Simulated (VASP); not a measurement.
# FeC (relaxed from the wurtzite structure, space group P6_3mc): computed properties

Calculation: r2SCAN meta-GGA, VASP's PBE PAW potentials (set 64) (plane waves; VASP).

For FeC, the space group is P6_3mc (186) and the cell comes out as a = b = 3.042 Å, c = 4.802 Å, α = β = 90.00°, γ = 120.00°. The volume per atom is 9.62 Å³/atom and the band gap (over mesh and band path) is none (metal, semimetal or under 0.01 eV). The density comes out as 5.86 g/cm³.

```
FeC
1.0
    3.04191     0.00000     0.00000
   -1.52095     2.63437     0.00000
    0.00000     0.00000     4.80235
Fe C
2 2
Direct
  0.33333   0.66667   0.99709
  0.66667   0.33333   0.49709
  0.33333   0.66667   0.37791
  0.66667   0.33333   0.87791
```

The structure was generated: FeC was put into the wurtzite type (P6_3mc), which need not be its known phase. It was relaxed first, which changed the volume by -31 %. Symmetry was kept, so distortions that lower it aren't found. No magnetic moments were set, so a magnetic state of lower energy, with another cell and electronic structure, isn't ruled out.
